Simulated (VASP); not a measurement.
# SiO2 (P4_2/mnm) in VASP: single point with HSE06

Aim: the single point of SiO2 with HSE06.

Everything below comes from runs of VASP 6.6.1. Logs are shortened: lines on timing, memory, paths and dates and some standing lists are left out, and cuts for length are marked.

**1. The cell of the first run**

Symmetry: P4_2/mnm, No. 136, tetragonal system. Conventional cell: a = 4.185 Å, b = 4.185 Å, c = 2.668 Å, α = 90.00°, β = 90.00°, γ = 90.00°. Within 2.3 Å of Si (site symmetry mmm) lie 6 O at 1.76 to 1.82 Å. O (site symmetry m2m) has 3 Si at 1.76 to 1.82 Å and 1 O at 2.29 Å within 2.3 Å.

**2. Single point, HSE06**

Input file POSCAR:

```
SiO2
1.0
    0.0000000000      4.1847953600      2.6684047500
    4.1847953600      0.0000000000      2.6684047500
    4.1847953600      4.1847953600      0.0000000000
Si O
4 8
Direct
    0.0000000000      0.0000000000      0.0000000000
    0.5000000000      0.5000000000      0.5000000000
    0.2500000000      0.2500000000      0.2500000000
    0.7500000000      0.7500000000      0.7500000000
    0.0000000000      0.0000000000      0.3067567727
    0.5000000000      0.5000000000      0.8067567727
    0.0000000000      0.0000000000      0.6932432273
    0.5000000000      0.5000000000      0.1932432273
    0.0567567727      0.4432432273      0.7500000000
    0.5567567727      0.9432432273      0.2500000000
    0.4432432273      0.0567567727      0.7500000000
    0.9432432273      0.5567567727      0.2500000000
```

Input file INCAR.step1:

```
ALGO = Normal
EDIFF = 1E-5
ENCUT = 520
GGA = PE
ISIF = 2
ISMEAR = 0
LASPH = True
LREAL = False
LUSENCCL = False
LWAVE = True
NBANDS = 44
NELM = 60
PREC = Accurate
SIGMA = 0.01
```

Input file INCAR.step2:

```
ALGO = Normal
EDIFF = 1E-7
ENCUT = 520
GGA = PE
HFSCREEN = 0.2079
ISIF = 2
ISMEAR = 0
ISTART = 1
LASPH = True
LCHARG = True
LELF = True
LHFCALC = True
LREAL = False
LUSENCCL = False
LVHAR = True
LWAVE = False
NBANDS = 44
NELM = 60
PREC = Accurate
PRECFOCK = Fast
SIGMA = 0.01
```

Input file KPOINTS:

```
Automatic mesh
0
Gamma
  2 2 2
  0.25 0.25 0.25
```

Potentials or basis: VASP PAW PBE potentials, release 64 (Si, O).

Command:

```
$ cat potpaw_PBE.64/Si/POTCAR potpaw_PBE.64/O/POTCAR > POTCAR
$ cp INCAR.step1 INCAR
$ mpirun -np 1 vasp_std > vasp.out
$ cp INCAR.step2 INCAR
$ mpirun -np 1 vasp_std > vasp.out
```

OUTCAR:

```text
EDIFF = 1E-7
   ENCUT = 520
   GGA = PE
   HFSCREEN = 0.2079
   ISIF = 2
   ISMEAR = 0
   ISTART = 1
   LASPH = True
   LHFCALC = True
   LREAL = False
   NELM = 60
   PREC = Accurate
   PRECFOCK = Fast

 ion  position               nearest neighbor table
   1  0.000  0.000  0.000-   9 1.76  10 1.76  11 1.76  12 1.76   5 1.82   7 1.82   2 2.67   2 2.67

   2  0.500  0.500  0.500-   9 1.76  10 1.76  11 1.76  12 1.76   6 1.82   8 1.82   1 2.67   1 2.67

   3  0.250  0.250  0.250-   5 1.76   8 1.76   7 1.76   6 1.76  10 1.82  12 1.82   4 2.67   4 2.67

   4  0.750  0.750  0.750-   6 1.76   7 1.76   5 1.76   8 1.76   9 1.82  11 1.82   3 2.67   3 2.67

   5  0.000  0.000  0.307-   3 1.76   4 1.76   1 1.82
   6  0.500  0.500  0.807-   4 1.76   3 1.76   2 1.82
   7  0.000  0.000  0.693-   4 1.76   3 1.76   1 1.82
   8  0.500  0.500  0.193-   3 1.76   4 1.76   2 1.82
   9  0.057  0.443  0.750-   1 1.76   2 1.76   4 1.82
  10  0.557  0.943  0.250-   1 1.76   2 1.76   3 1.82
  11  0.443  0.057  0.750-   1 1.76   2 1.76   4 1.82
  12  0.943  0.557  0.250-   1 1.76   2 1.76   3 1.82

  LATTYP: Found a body centered tetragonal cell.
 ALAT       =     5.9181943539
 C/A-ratio  =     0.9017631360

  Lattice vectors:

 A1 = (   0.0000000000,  -4.1847953600,  -2.6684047500)
 A2 = (   0.0000000000,   4.1847953600,  -2.6684047500)
 A3 = (   4.1847953600,   0.0000000000,   2.6684047500)

Analysis of symmetry for initial positions (statically):
=====================================================================
 Subroutine PRICEL returns following result:

  LATTYP: Found a simple tetragonal cell.
 ALAT       =     4.1847953600
 C/A-ratio  =     0.6376428285

  Lattice vectors:

 A1 = (   4.1847953600,   0.0000000000,   0.0000000000)
 A2 = (   0.0000000000,   4.1847953600,   0.0000000000)
 A3 = (   0.0000000000,   0.0000000000,   2.6684047500)

   2 primitive cells build up your supercell.

 Routine SETGRP: Setting up the symmetry group for a
 body centered tetragonal supercell.

 Subroutine GETGRP returns: Found 16 space group operations
[... 130 lines left out ...]
   NELECT =      64.0000    total number of electrons
   NUPDOWN=      -1.0000    fix difference up-down
   EMIN   =  10.00;   EMAX   =-10.00  energy-range for DOS
   EFERMI =   0.00;   METHOD = LEGACY
   ISMEAR =     0;   SIGMA  =   0.01  broadening in eV -4-tet -1-fermi 0-gaus
   EFERMI_NEDOS =   21; number of points for ismear=-14 and -15
   IALGO  =     38    algorithm
   IMIX   =      1    mixing-type and parameters
     AMIX     =   0.40;   BMIX     =  1.00
     AMIX_MAG =   1.60;   BMIX_MAG =  1.00
  volume/ion in A,a.u.               =       7.79        52.56
  Fermi-wavevector in a.u.,A,eV,Ry     =   1.442973  2.726823 28.329644  2.082170
  Thomas-Fermi vector in A             =   2.561433
   LORBIT       =      0    0 simple, 1 ext, 2 COOP (PROOUT), +10 PAW based schemes
   GGA     = PE    functional components
   LHFCALC =     T    Hartree Fock is set to
   PRECFOCK=fast      Normal, Fast or Accurate (Low or Medium for compatibility)
   ENCUT4O =  -1.0   cutoff for four orbital integrals eV
   NKREDX  =     1    reduce k-point grid by
   NKREDY  =     1    reduce k-point grid by
   NKREDZ  =     1    reduce k-point grid by
   AEXX    =    0.2500 exact exchange contribution
   HFSCREEN=    0.2079 screening length (either q_TF or 0.3 A-1)
   HFSCREENC=   0.2079 screening length for correlation (either q_TF or 0.3 A-1)
   ENCUTFOCK=  -1.0 apply spherical cutoff to Coloumb kernel
   IVDW    =     0    specifies the selected vdW correction
   LEPSILON=     F    determine dielectric tensor
   LRPA    =     F    only Hartree local field effects (RPA)
 non-spin polarized calculation
 Gauss-broadening in eV      SIGMA  =   0.01
  energy-cutoff  :      520.00
  volume of cell :       93.46
 maximum number of plane-waves:      2525
 NGX is ok and might be reduce to    40
  NGX = 20; NGY = 20; NGZ = 24

 number of electron      63.9999992 magnetization

 Free energy of the ion-electron system (eV)
  ---------------------------------------------------
  ext. energy  EPLUGINS =         0.00000000
  ---------------------------------------------------
  free energy    TOTEN  =      -114.55956730 eV

  energy without entropy =     -114.55956730  energy(sigma->0) =     -114.55956730

 E-fermi :   6.7388     XC(G=0): -10.0168

 val. band max:        6.6876606775   @ k =   0.1250   0.1250   0.1250
 cond. band min:      14.8176688253   @ k =   0.1250   0.1250   0.1250
 fundamental gap:      8.1300081479
 Fermi energy:         6.7388418777

 k-point     1 :       0.1250    0.1250    0.1250
  band No.  band energies     occupation
      1     -17.2934      2.00000
      2     -14.3240      2.00000
      3     -14.2750      2.00000
      4     -13.8285      2.00000
      5     -13.5712      2.00000
      6     -13.1313      2.00000
[... 271 lines left out ...]
     43      21.2726      0.00000
     44      21.5784      0.00000

------------------------ aborting loop because EDIFF is reached ----------------------------------------

  FORCE on cell =-STRESS in cart. coord.  units (eV):
  Direction    XX          YY          ZZ          XY          YZ          ZX
  --------------------------------------------------------------------------------------
  -------------------------------------------------------------------------------------
  Total       -0.6108354     -0.6108354     -1.3115558     -0.0000000      0.0000000      0.0000000
  in kB      -10.4713976    -10.4713976    -22.4836705     -0.0000000      0.0000000      0.0000000
  external PRESSURE =     -14.4754886 kB  Pullay stress =       0.0000000 kB

 VOLUME and BASIS-vectors are now :
 -----------------------------------------------------------------------------
  energy-cutoff  :      520.00
  volume of cell :       93.46
      direct lattice vectors                 reciprocal lattice vectors
     0.000000000  4.184795360  2.668404750    -0.119480155  0.119480155  0.187377871
     4.184795360  0.000000000  2.668404750     0.119480155 -0.119480155  0.187377871
     4.184795360  4.184795360  0.000000000     0.119480155  0.119480155 -0.187377871

 POSITION                                       TOTAL-FORCE (eV/Angst)
 -----------------------------------------------------------------------------------
      0.00000      0.00000      0.00000         0.000000     -0.000000      0.000000
      4.18480      4.18480      2.66840         0.000000      0.000000     -0.000000
      2.09240      2.09240      1.33420         0.000000      0.000000      0.000000
      6.27719      6.27719      4.00261         0.000000     -0.000000      0.000000
      1.28371      1.28371      0.00000        -0.036658     -0.036658     -0.000000
      5.46851      5.46851      2.66840        -0.036658     -0.036658     -0.000000
      2.90108      2.90108      0.00000         0.036658      0.036658      0.000000
      2.90108      2.90108      2.66840         0.036658      0.036658     -0.000000
      4.99348      3.37611      1.33420         0.036658     -0.036658      0.000000
      4.99348      3.37611      4.00261         0.036658     -0.036658      0.000000
      3.37611      4.99348      1.33420        -0.036658      0.036658      0.000000
      3.37611      4.99348      4.00261        -0.036658      0.036658      0.000000
 -----------------------------------------------------------------------------------
    total drift:                               -0.000000     -0.000000      0.000000

  FREE ENERGIE OF THE ION-ELECTRON SYSTEM (eV)
  ---------------------------------------------------
  free  energy   TOTEN  =      -114.5595672999 eV

  energy  without entropy=     -114.5595672999  energy(sigma->0) =     -114.55956730
```

Run time: 39 min. Hardware: 1 × NVIDIA H100 80GB with 1 thread of AMD EPYC 7R13 (Zen 3), shared host; peak memory 1.3 GiB.

What came out:

```yaml
Free_energy: -114.5596 eV
Pressure: -1.4 GPa
Largest_force: 0.052 eV/Å
Band_gap_on_the_k_mesh: 8.13 eV
```

Forces in eV/Å, atoms in the order of the input:
```
Si   0.000  0.000  0.000
Si   0.000  0.000  0.000
Si   0.000  0.000  0.000
Si   0.000  0.000  0.000
O   -0.037 -0.037  0.000
O   -0.037 -0.037  0.000
O    0.037  0.037  0.000
O    0.037  0.037  0.000
O    0.037 -0.037  0.000
O    0.037 -0.037  0.000
O   -0.037  0.037  0.000
O   -0.037  0.037  0.000
```

Stress tensor (GPa, compression positive):
```
-1.05  0.00  0.00
 0.00 -1.05  0.00
 0.00  0.00 -2.25
```

Levels at points of the mesh, in eV from the valence-band top:
```
           k point  band 30  band 31  band 32  band 33  band 34  band 35
(0.12, 0.12, 0.12)    -0.89    -0.79     0.00     8.13     9.21     9.59
```

Caveat: the PAW data sets were made with another functional, which shifts forces and pressure a little; a shifted mesh leaves out Γ, where band edges can lie.
